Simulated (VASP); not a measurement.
All values below come from PBEsol GGA, VASP's PBE PAW potentials (set 64) (plane waves; VASP 6.6.1).

VASP input:

File KPOINTS:
```
K-points
0
gamma
11 11 9
0 0 0
```

**INCAR**
```
! general
SYSTEM   =  NbIr
PREC     =  Accurate
ENCUT    =  400   ! plane-wave cut-off (eV)
LREAL    =  .FALSE.
LASPH    =  .TRUE.

! electronic loop
EDIFF    =  1E-6   ! SCF stop (eV)
NELM     =  100
ALGO     =  Normal   ! blocked Davidson
LMAXMIX  =  6

! smearing
ISMEAR   =  1   ! Methfessel-Paxton
SIGMA    =  0.1

! functional
GGA      =  PS   ! PBEsol

! ions
IBRION   =  2
NSW      =  60
ISIF     =  3
EDIFFG   =  -0.01   ! ionic stop

! output
LWAVE    =  .FALSE.
LCHARG   =  .FALSE.
```

### POSCAR
```
NbIr
1.0
  2.8782300000   0.0000000000   0.0000000000
  0.0000000000   2.8782300000   0.0000000000
  0.0000000000   0.0000000000   3.8741500000
Nb Ir
1 1
Direct
  0.5000000000   0.5000000000   0.5000000000
  0.0000000000   0.0000000000   0.0000000000
```

POTCAR, in this order: Nb_sv Ir (PBE.64 set). Program: vasp_std.

The run wrote:

**OSZICAR**
```
...
DAV:   4    -0.231046952238E+02   -0.29636E+00   -0.29620E+00  3592   0.132E+01
DAV:   5    -0.231229529452E+02   -0.18258E-01   -0.18252E-01  5772   0.281E+00    0.133E+01
DAV:   6    -0.220391802301E+02    0.10838E+01   -0.22588E+00  4098   0.168E+01    0.401E+00
DAV:   7    -0.218975627980E+02    0.14162E+00   -0.11706E+00  5543   0.926E+00    0.216E+00
DAV:   8    -0.218459671558E+02    0.51596E-01   -0.25351E-01  4551   0.473E+00    0.105E+00
DAV:   9    -0.218426603536E+02    0.33068E-02   -0.12184E-02  3499   0.128E+00    0.323E-01
DAV:  10    -0.218423433795E+02    0.31697E-03   -0.20516E-03  5140   0.481E-01    0.290E-02
DAV:  11    -0.218423447527E+02   -0.13731E-05   -0.84129E-05  4644   0.845E-02    0.184E-02
DAV:  12    -0.218423483610E+02   -0.36083E-05   -0.95485E-06  4760   0.354E-02    0.885E-03
DAV:  13    -0.218423490330E+02   -0.67204E-06   -0.85270E-07  2030   0.979E-03
   1 F= -.21842349E+02 E0= -.21842297E+02  d E =-.218423E+02
       N       E                     dE             d eps       ncg     rms          rms(c)
DAV:   1    -0.242243303791E+02   -0.23820E+01   -0.95351E+01  3182   0.135E+02    0.187E+01
DAV:   2    -0.220522294803E+02    0.21721E+01   -0.72913E+00  3521   0.382E+01    0.547E+00
DAV:   3    -0.216083909579E+02    0.44384E+00   -0.26773E+00  5687   0.167E+01    0.246E+00
DAV:   4    -0.215495398966E+02    0.58851E-01   -0.64150E-01  4937   0.740E+00    0.219E+00
DAV:   5    -0.215753639793E+02   -0.25824E-01   -0.72368E-02  5992   0.242E+00    0.120E+00
DAV:   6    -0.215997817621E+02   -0.24418E-01   -0.48830E-02  5911   0.137E+00    0.399E-01
DAV:   7    -0.216031903085E+02   -0.34085E-02   -0.56246E-03  5710   0.713E-01    0.493E-02
DAV:   8    -0.216033085554E+02   -0.11825E-03   -0.68857E-04  5335   0.217E-01    0.304E-02
DAV:   9    -0.216033117498E+02   -0.31945E-05   -0.47994E-05  4234   0.783E-02    0.122E-02
DAV:  10    -0.216033116443E+02    0.10553E-06   -0.36304E-06  3298   0.248E-02
   2 F= -.21603312E+02 E0= -.21602947E+02  d E =0.239037E+00
       N       E                     dE             d eps       ncg     rms          rms(c)
DAV:   1    -0.231762486947E+02   -0.15729E+01   -0.52289E+01  3150   0.103E+02    0.809E+00
DAV:   2    -0.222171959411E+02    0.95905E+00   -0.57895E+00  4498   0.304E+01    0.521E+00
DAV:   3    -0.219318970802E+02    0.28530E+00   -0.19699E+00  5805   0.134E+01    0.226E+00
DAV:   4    -0.218420611428E+02    0.89836E-01   -0.73032E-01  5271   0.784E+00    0.138E+00
DAV:   5    -0.218529791534E+02   -0.10918E-01   -0.33567E-02  4151   0.214E+00    0.719E-01
DAV:   6    -0.218692228373E+02   -0.16244E-01   -0.39587E-02  5820   0.116E+00    0.315E-01
DAV:   7    -0.218698874134E+02   -0.66458E-03   -0.16099E-03  3928   0.429E-01    0.989E-02
DAV:   8    -0.218698607810E+02    0.26632E-04   -0.24727E-04  5078   0.164E-01    0.236E-02
DAV:   9    -0.218698528860E+02    0.78950E-05   -0.21846E-05  4057   0.607E-02    0.210E-02
DAV:  10    -0.218698576312E+02   -0.47452E-05   -0.31471E-06  2933   0.230E-02    0.429E-03
DAV:  11    -0.218698580690E+02   -0.43777E-06   -0.37460E-07  1743   0.713E-03
   3 F= -.21869858E+02 E0= -.21869731E+02  d E =-.275090E-01
       N       E                     dE             d eps       ncg     rms          rms(c)
DAV:   1    -0.218701196840E+02   -0.26205E-03   -0.81793E-03  3150   0.126E+00    0.120E-01
DAV:   2    -0.218699455646E+02    0.17412E-03   -0.81746E-04  3897   0.379E-01    0.512E-02
DAV:   3    -0.218699085315E+02    0.37033E-04   -0.31017E-04  5715   0.174E-01    0.251E-02
DAV:   4    -0.218698953956E+02    0.13136E-04   -0.97690E-05  5096   0.883E-02    0.163E-02
DAV:   5    -0.218698982226E+02   -0.28270E-05   -0.37494E-06  3193   0.200E-02    0.831E-03
DAV:   6    -0.218699022536E+02   -0.40309E-05   -0.93062E-06  4744   0.168E-02    0.516E-03
DAV:   7    -0.218699023435E+02   -0.89946E-07   -0.19286E-07  1661   0.475E-03
   4 F= -.21869902E+02 E0= -.21869772E+02  d E =-.275533E-01
       N       E                     dE             d eps       ncg     rms          rms(c)
DAV:   1    -0.218699566770E+02   -0.54423E-04   -0.24341E-03  3157   0.688E-01    0.646E-02
DAV:   2    -0.218699063066E+02    0.50370E-04   -0.24624E-04  3896   0.208E-01    0.275E-02
DAV:   3    -0.218698954376E+02    0.10869E-04   -0.90543E-05  5700   0.940E-02    0.136E-02
DAV:   4    -0.218698917590E+02    0.36786E-05   -0.28892E-05  5176   0.482E-02    0.891E-03
DAV:   5    -0.218698927659E+02   -0.10069E-05   -0.85164E-07  1603   0.107E-02    0.425E-03
DAV:   6    -0.218698941611E+02   -0.13952E-05   -0.23855E-06  3130   0.106E-02    0.296E-03
DAV:   7    -0.218698943649E+02   -0.20376E-06   -0.24316E-07  1638   0.474E-03
   5 F= -.21869894E+02 E0= -.21869762E+02  d E =-.275453E-01
       N       E                     dE             d eps       ncg     rms          rms(c)
DAV:   1    -0.218709571824E+02   -0.10630E-02   -0.69892E-02  3150   0.278E+00    0.187E-01
DAV:   2    -0.218703701702E+02    0.58701E-03   -0.24693E-03  3879   0.507E-01    0.101E-01
DAV:   3    -0.218701898860E+02    0.18028E-03   -0.10123E-03  4954   0.303E-01    0.596E-02
DAV:   4    -0.218701063466E+02    0.83539E-04   -0.33339E-04  4733   0.176E-01    0.104E-02
DAV:   5    -0.218701065114E+02   -0.16484E-06   -0.10931E-05  3590   0.299E-02    0.463E-03
DAV:   6    -0.218701065610E+02   -0.49544E-07   -0.46065E-07  1759   0.662E-03
   6 F= -.21870107E+02 E0= -.21869955E+02  d E =-.212196E-03
       N       E                     dE             d eps       ncg     rms          rms(c)
DAV:   1    -0.218701105546E+02   -0.40432E-05   -0.23624E-04  3164   0.162E-01    0.109E-02
DAV:   2    -0.218701086093E+02    0.19453E-05   -0.84506E-06  3921   0.298E-02    0.591E-03
DAV:   3    -0.218701079760E+02    0.63329E-06   -0.30551E-06  2598   0.175E-02
   7 F= -.21870108E+02 E0= -.21869959E+02  d E =-.213611E-03
       N       E                     dE             d eps       ncg     rms          rms(c)
DAV:   1    -0.218701107528E+02   -0.21435E-05   -0.32044E-04  3164   0.189E-01    0.127E-02
DAV:   2    -0.218701081030E+02    0.26498E-05   -0.11671E-05  3957   0.339E-02    0.694E-03
DAV:   3    -0.218701072517E+02    0.85132E-06   -0.44198E-06  3039   0.208E-02
   8 F= -.21870107E+02 E0= -.21869960E+02  d E =-.212887E-03
       N       E                     dE             d eps       ncg     rms          rms(c)
DAV:   1    -0.218708648204E+02   -0.75672E-03   -0.30835E-02  3150   0.245E+00    0.231E-01
DAV:   2    -0.218702170576E+02    0.64776E-03   -0.30964E-03  3922   0.737E-01    0.101E-01
DAV:   3    -0.218700784312E+02    0.13863E-03   -0.11822E-03  5708   0.337E-01    0.494E-02
DAV:   4    -0.218700234185E+02    0.55013E-04   -0.38048E-04  5104   0.174E-01    0.314E-02
DAV:   5    -0.218700296077E+02   -0.61892E-05   -0.15127E-05  4396   0.397E-02    0.157E-02
DAV:   6    -0.218700365822E+02   -0.69745E-05   -0.31950E-05  5319   0.324E-02    0.101E-02
DAV:   7    -0.218700362395E+02    0.34269E-06   -0.75763E-07  1839   0.100E-02
   9 F= -.21870036E+02 E0= -.21869896E+02  d E =0.710122E-04
       N       E                     dE             d eps       ncg     rms          rms(c)
DAV:   1    -0.218705830588E+02   -0.54648E-03   -0.17298E-02  3157   0.184E+00    0.176E-01
DAV:   2    -0.218702117667E+02    0.37129E-03   -0.17160E-03  3899   0.549E-01    0.759E-02
DAV:   3    -0.218701328497E+02    0.78917E-04   -0.66108E-04  5662   0.252E-01    0.370E-02
DAV:   4    -0.218701031852E+02    0.29665E-04   -0.21398E-04  5090   0.130E-01    0.233E-02
DAV:   5    -0.218701085206E+02   -0.53355E-05   -0.85919E-06  4111   0.299E-02    0.116E-02
DAV:   6    -0.218701157107E+02   -0.71900E-05   -0.18212E-05  5250   0.240E-02    0.741E-03
DAV:   7    -0.218701158361E+02   -0.12543E-06   -0.37775E-07  1715   0.715E-03
  10 F= -.21870116E+02 E0= -.21869969E+02  d E =-.858443E-05
```

### OUTCAR
```
------------------------ aborting loop because EDIFF is reached ----------------------------------------
  FORCE on cell =-STRESS in cart. coord.  units (eV):
  Direction    XX          YY          ZZ          XY          YZ          ZX
  --------------------------------------------------------------------------------------
  Total       -0.0051956     -0.0051956      0.0059137      0.0000000     -0.0000000      0.0000000
  in kB       -0.2678202     -0.2678202      0.3048370      0.0000000     -0.0000000      0.0000000
  external PRESSURE =      -0.0769344 kB  Pullay stress =       0.0000000 kB
  volume of cell :       31.08
      direct lattice vectors                 reciprocal lattice vectors
     2.844158671 -0.000000000  0.000000000     0.351597824  0.000000000 -0.000000000
    -0.000000000  2.844158671 -0.000000000    -0.000000000  0.351597824  0.000000000
     0.000000000 -0.000000000  3.842331650    -0.000000000  0.000000000  0.260258637
  FREE ENERGIE OF THE ION-ELECTRON SYSTEM (eV)
  ---------------------------------------------------
  free  energy   TOTEN  =       -21.8701158361 eV

  energy  without entropy=      -21.8696766890  energy(sigma->0) =      -21.86996945

 reached required accuracy - stopping structural energy minimisation
```
(Selected blocks of OUTCAR.)

CONTCAR:
```
NbIr
   1.00000000000000
     2.8441586705092323   -0.0000000000000000    0.0000000000000000
    -0.0000000000000000    2.8441586705092323   -0.0000000000000000
     0.0000000000000000   -0.0000000000000000    3.8423316501569662
  Nb              Ir
     1     1
Direct
     0.5000000000000000    0.5000000000000000    0.5000000000000000
     0.0000000000000000    0.0000000000000000    1.0000000000000000
```

### OUTCAR
```
 val. band max:       11.0776434422   @ k =   0.4545   0.0000   0.4444

 cond. band min:      11.0900484928   @ k =   0.2727   0.0909   0.1111


 Fermi energy:        11.0804009409

 k-point     1 :       0.0000    0.0000    0.0000
  band No.  band energies     occupation
      1     -43.6855      2.00000
      2     -19.8126      2.00000
      3     -19.2584      2.00000
      4     -19.2584      2.00000
      5       2.4933      2.00000
      6       5.0814      2.00000
      7       5.5001      2.00000
      8       8.7824      2.00000
      9       8.7824      2.00000
     10      10.1214      2.00000
     11      10.7960      2.00044
     12      12.6226     -0.00000
     13      14.9772      0.00000
     14      15.5655      0.00000
     15      15.6402      0.00000

 k-point     2 :       0.0909    0.0000    0.0000
  band No.  band energies     occupation
      1     -43.6763      2.00000
      2     -19.8056      2.00000
      3     -19.3446      2.00000
      4     -19.2515      2.00000
      5       2.7225      2.00000
      6       5.2398      2.00000
      7       5.6660      2.00000
      8       8.6538      2.00000
      9       8.8580      2.00000
     10      10.2486      2.00000
     11      10.6531      2.00000
     12      12.6085     -0.00000
     13      13.5026      0.00000
     14      15.1532      0.00000
     15      15.5180      0.00000

 k-point     3 :       0.1818    0.0000    0.0000
  band No.  band energies     occupation
      1     -43.6514      2.00000
      2     -19.7876      2.00000
      3     -19.5711      2.00000
      4     -19.2332      2.00000
      5       3.3675      2.00000
      6       5.6121      2.00000
      7       6.1920      2.00000
      8       8.3391      2.00000
      9       9.0741      2.00000
     10      10.2929      2.00000
     11      10.4813      2.00000
     12      11.9676     -0.00000
     13      12.6967     -0.00000
     14      14.2592      0.00000
     15      15.1747      0.00000
...
```

Energy and stress use the plane-wave basis of the starting cell. Unless said otherwise, spin-orbit coupling is left out, though it shifts the bands of the heavy elements here.

The structure comes from a computed database's NbIr entry (P4/mmm); how it stands against other phases isn't given here. This run relaxes it. Symmetry was kept, so distortions that lower it aren't found.
